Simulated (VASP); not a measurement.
Collinear spin orders of FeH (space group Fm-3m), each at the geometry relaxed in the ferromagnetic state (one order's cell is shown).

Consider the following.

```
FeH
1.0
    0.00000     1.87821     1.87821
    1.87821     0.00000     1.87821
    1.87821     1.87821     0.00000
Fe H
1 1
Direct
  0.00000   0.00000   0.00000
  0.50000   0.50000   0.50000
```

Level of theory: PBE GGA, VASP's PBE PAW potentials (set 64) (plane waves; VASP). Run with 400 eV cut-off, 18×18×18 Γ-centred mesh, Gaussian smearing of 0.050 eV, potentials Fe H.

The cells have different k-meshes, which leaves a few meV/atom of noise. The run has a spin-polarised start.

Task: Which of these orders lies lowest, and by how much: ferromagnetic; moments alternating along a1 (doubled cell)?

Result: The order «ferromagnetic» lies lowest, by 47.3 meV/atom.
| order | energy over the lowest (meV/atom) | largest site moment (μB) |
|---|---|---|
| ferromagnetic | 0.0 | 2.14 |
| moments alternating along a1 (doubled cell) | 47.3 | 1.96 |

The structure comes from a computed database's FeH entry (Fm-3m); how it stands against other phases isn't given here. It was relaxed first.
